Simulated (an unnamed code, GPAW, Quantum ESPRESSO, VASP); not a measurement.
One structure in several programs: SrSi2Pd2 (I4/mmm, 5 atoms in the cell)

Self-consistent single point, at a second geometry (lattice scaled by 0.98). First geometry:

```xyz
5
Lattice="-2.1522 2.1522 5.0002 2.1522 -2.1522 5.0002 2.1522 2.1522 -5.0002" Properties=species:S:1:pos:R:3 pbc="T T T"
Sr     0.0000     0.0000     0.0000
Si     0.0000     0.0000     3.7362
Si     0.0000     0.0000     6.2641
Pd     2.1522     0.0000     2.5001
Pd     0.0000     2.1522     2.5001
```

Shared settings, as the unnamed code writes them: kpoints.mp_grid.grid = 9 9 9; scf.occupations.method = gaussian; scf.occupations.width = 0.0147 Ry. Potentials and cutoffs stand in the table.

```tsv
code	model	ΔF from the first geometry (meV/atom)	pressure (GPa)	largest force (eV/Å)	cutoff
Quantum ESPRESSO	LDA (PZ), GBRV 1.5 ultrasoft (LDA) pseudopotentials	-14.7	1.46	0.112	40 Ry
VASP	LDA (PZ), VASP's LDA PAW potentials (set 64)	-12.7	1.57	0.123	300 eV
GPAW	LDA (Perdew-Wang 92), GPAW PAW datasets LDA (gpaw-data 1.0.1)	-12.0	1.88	0.098	550 eV
unnamed code	LDA (PW92), PAW files made with PBE	-16.2	1.24	0.076	default
```

On the unnamed code's run: spin polarisation is off.

The spread over the programs that give each value: ΔF from the first geometry within 4.2 meV/atom; pressure within 0.64 GPa; largest force within 0.047 eV/Å.

The unnamed code's pressure is given at a fixed set of plane waves, as the other plane-wave codes print theirs. The same LDA comes in different parametrisations, which differ slightly.

VASP's run is marked for a possible Pulay error in its stress at this cutoff; no cutoff test was made.

The starting cell comes from a database of computed structures (which also holds hypothetical and non-ambient phases and stackings), without a prior relaxation at this level. For this run, on top of that: lattice scaled by 0.98.

Left out of this page: CP2K, Elk and SIESTA (not drawn, or without a comparable value).

Keys are those of the unnamed code.
